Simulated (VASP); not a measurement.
Computed with modified Becke-Johnson potential (mBJ) with spin-orbit coupling, VASP's PBE PAW potentials (set 64) (plane waves; VASP 6.6.1).

The input files of a VASP run:

POSCAR:
```
Se
4.4931030
  0.4999999687  -0.8660253460   0.0000000000
  0.4999999687   0.8660253460   0.0000000000
  0.0000000000   0.0000000000   1.1257210745
Se
3
Direct
  0.0000000000   0.2204272250   0.6666670000
  0.7795727750   0.7795727750   0.0000000000
  0.2204272250   0.0000000000   0.3333330000
```

**INCAR**
```
ALGO = Normal
EDIFF = 1E-6
ENCUT = 350
GGA_COMPAT = .False.
ISIF = 0
ISMEAR = 0
LASPH = .True.
LCHARG = .False.
LMAXMIX = 4
LMIXTAU = .True.
LREAL = .False.
LSORBIT = .True.
LWAVE = .False.
MAGMOM = 9*0
METAGGA = MBJ
NELM = 200
PREC = Accurate
SIGMA = 0.05
SYSTEM = Se
```

File KPOINTS:
```
Automatic mesh
0
G
  4 4 4
```

KPOINTS_OPT:
```
k-points along high-symmetry lines
7
Line-mode
Reciprocal
  0.000000   0.000000   0.000000 ! GAMMA
  0.500000   0.000000   0.000000 ! M

  0.500000   0.000000   0.000000 ! M
  0.333333   0.333333   0.000000 ! K

  0.333333   0.333333   0.000000 ! K
  0.000000   0.000000   0.000000 ! GAMMA

  0.000000   0.000000   0.000000 ! GAMMA
  0.000000   0.000000   0.500000 ! A

  0.000000   0.000000   0.500000 ! A
  0.500000   0.000000   0.500000 ! L

  0.500000   0.000000   0.500000 ! L
  0.333333   0.333333   0.500000 ! H

  0.333333   0.333333   0.500000 ! H
  0.000000   0.000000   0.500000 ! A

  0.500000   0.000000   0.500000 ! L
  0.500000   0.000000   0.000000 ! M

  0.333333   0.333333   0.500000 ! H
  0.333333   0.333333   0.000000 ! K
```

POTCAR, in this order: Se (PBE.64 set). Program: vasp_ncl. Read from the step before: WAVECAR.

What VASP printed:

OSZICAR:
```
       N       E                     dE             d eps       ncg     rms          rms(c)
DAV:   1     0.373827097297E+03    0.37383E+03   -0.35713E+00   832   0.254E+01    0.376E+00
DAV:   2     0.373622049076E+03   -0.20505E+00   -0.22442E+00   836   0.139E+01    0.859E+00
DAV:   3     0.373171559555E+03   -0.45049E+00   -0.12747E-01   892   0.232E+00    0.115E+01
DAV:   4     0.374271877641E+03    0.11003E+01   -0.58615E-02   836   0.217E+00    0.575E+00
DAV:   5     0.375175092627E+03    0.90321E+00   -0.49359E-01   896   0.416E+00    0.154E+00
DAV:   6     0.375111257450E+03   -0.63835E-01   -0.18000E-02   896   0.111E+00    0.226E+00
DAV:   7     0.375156582971E+03    0.45326E-01   -0.32406E-03   924   0.421E-01    0.217E+00
DAV:   8     0.375232246728E+03    0.75664E-01   -0.42276E-03   836   0.594E-01    0.158E+00
DAV:   9     0.374830761431E+03   -0.40149E+00   -0.13535E-02   834   0.104E+00    0.489E+00
DAV:  10     0.374981124281E+03    0.15036E+00   -0.14608E-02   832   0.128E+00    0.419E+00
DAV:  11     0.375281255708E+03    0.30013E+00   -0.13048E-02   832   0.107E+00    0.198E+00
DAV:  12     0.375426343071E+03    0.14509E+00   -0.20252E-03   924   0.469E-01    0.114E+00
DAV:  13     0.375504276781E+03    0.77934E-01   -0.13208E-03   836   0.350E-01    0.722E-01
DAV:  14     0.375550325020E+03    0.46048E-01   -0.27892E-04   854   0.161E-01    0.406E-01
DAV:  15     0.375589057945E+03    0.38733E-01   -0.16808E-04   844   0.119E-01    0.166E-01
DAV:  16     0.375605752267E+03    0.16694E-01   -0.77146E-05   860   0.763E-02    0.979E-02
DAV:  17     0.375616748538E+03    0.10996E-01   -0.23572E-05   900   0.395E-02    0.419E-02
DAV:  18     0.375618751069E+03    0.20025E-02   -0.38697E-06   888   0.169E-02    0.375E-02
DAV:  19     0.375623985700E+03    0.52346E-02   -0.16274E-06   742   0.112E-02    0.473E-03
DAV:  20     0.375624920722E+03    0.93502E-03   -0.96993E-07   480   0.910E-03    0.270E-03
DAV:  21     0.375625320900E+03    0.40018E-03   -0.12751E-07   428   0.325E-03    0.105E-03
DAV:  22     0.375625421800E+03    0.10090E-03   -0.39433E-08   428   0.196E-03    0.931E-04
DAV:  23     0.375625538960E+03    0.11716E-03   -0.20363E-08   422   0.120E-03    0.299E-04
DAV:  24     0.375625457844E+03   -0.81116E-04   -0.81851E-09   422   0.868E-04    0.647E-04
DAV:  25     0.375625491615E+03    0.33771E-04   -0.16532E-09   422   0.443E-04    0.387E-04
DAV:  26     0.375625556245E+03    0.64630E-04   -0.72296E-10   422   0.309E-04    0.240E-05
DAV:  27     0.375625553567E+03   -0.26778E-05   -0.30572E-10   422   0.247E-04    0.754E-05
DAV:  28     0.375625578343E+03    0.24776E-04   -0.92682E-11   422   0.205E-04    0.738E-05
DAV:  29     0.375625573183E+03   -0.51600E-05   -0.40572E-11   422   0.201E-04    0.257E-05
DAV:  30     0.375625573899E+03    0.71587E-06   -0.37261E-11   422   0.198E-04
   1 F= 0.37562557E+03 E0= 0.37562557E+03  d E =-.381865E-17  mag=     0.0000     0.0000    -0.0000
       N       E                     dE             ncg
       N       E                     dE             ncg
       N       E                     dE             ncg
       N       E                     dE             ncg
```

File OUTCAR:
```
------------------------ aborting loop because EDIFF is reached ----------------------------------------
  volume of cell :       88.43
      direct lattice vectors                 reciprocal lattice vectors
     2.246551359 -3.891141080  0.000000000     0.222563352 -0.128497011  0.000000000
     2.246551359  3.891141080  0.000000000     0.222563352  0.128497011  0.000000000
     0.000000000  0.000000000  5.057980737     0.000000000  0.000000000  0.197707356
 POSITION                                       TOTAL-FORCE (eV/Angst)
 -----------------------------------------------------------------------------------
      0.49520      0.85771      3.37199         0.520829      0.902102      0.000000
      3.50270      0.00000      0.00000        -1.041658      0.000000      0.000000
      0.49520     -0.85771      1.68599         0.520829     -0.902102     -0.000000
 -----------------------------------------------------------------------------------
    total drift:                               -0.000166     -0.000000      0.000000
  FREE ENERGIE OF THE ION-ELECTRON SYSTEM (eV)
  ---------------------------------------------------
  free  energy   TOTEN  =       375.6255738990 eV

  energy  without entropy=      375.6255738990  energy(sigma->0) =      375.62557390

     CMBJ =    1.0000

     CMBJA=   -0.0120

     CMBJB=    1.0230

     CMBJE=    0.5000

    CMBJ =    1.2643

 Ion:    1  E_soc:     -0.0414170

 Ion:    2  E_soc:     -0.0414170

 Ion:    3  E_soc:     -0.0414170
```
(Selected blocks of OUTCAR.)

File OUTCAR:
```
 val. band max:        1.9986979975   @ k =   0.5000   0.0000   0.5000

 cond. band min:       3.6327962461   @ k =   0.0000   0.0000   0.5000


 Fermi energy:         2.2880000200

 k-point     1 :       0.0000    0.0000    0.0000
  band No.  band energies     occupation
      1     -13.2953      1.00000
      2     -13.2953      1.00000
      3      -9.4411      1.00000
      4      -9.4411      1.00000
      5      -9.4406      1.00000
      6      -9.4406      1.00000
      7      -1.7017      1.00000
      8      -1.7017      1.00000
      9      -1.6308      1.00000
     10      -1.6308      1.00000
     11      -1.2807      1.00000
     12      -1.2807      1.00000
     13       0.1256      1.00000
     14       0.1256      1.00000
     15       0.1587      1.00000
     16       0.1587      1.00000
     17       1.6017      1.00000
     18       1.6017      1.00000
     19       4.2381      0.00000
     20       4.2381      0.00000
     21       4.3327      0.00000
     22       4.3327      0.00000
     23       4.7198      0.00000
     24       4.7198      0.00000
     25       9.0441      0.00000
     26       9.0441      0.00000

 k-point     2 :       0.2500    0.0000    0.0000
  band No.  band energies     occupation
      1     -13.1306      1.00000
      2     -13.1305      1.00000
      3      -9.6088      1.00000
      4      -9.6068      1.00000
      5      -9.4318      1.00000
      6      -9.4307      1.00000
      7      -2.4009      1.00000
      8      -2.3510      1.00000
      9      -2.0890      1.00000
     10      -2.0115      1.00000
     11      -1.2337      1.00000
     12      -1.1388      1.00000
     13       0.0655      1.00000
     14       0.1402      1.00000
     15       0.4143      1.00000
     16       0.4881      1.00000
     17       1.2948      1.00000
     18       1.3150      1.00000
     19       4.3292      0.00000
     20       4.3496      0.00000
     21       4.4552      0.00000
     22       4.4725      0.00000
...
```

mBJ is a potential without an energy functional, so only the levels count. The band edges printed in OUTCAR are those of the 4 × 4 × 4 mesh, which misses the point H. Along the high-symmetry lines the conduction band minimum lies at H, at 3.42 eV, and the indirect gap from L to H is 1.42 eV. Without a dispersion term in the relaxation, distances and binding between the weakly bound layers, chains or molecules are unreliable, and so is what depends on them.

The compound is Se in the trig structure. It was relaxed first, which changed the volume by +8 %. The cell's shape comes from a PBE relaxation.
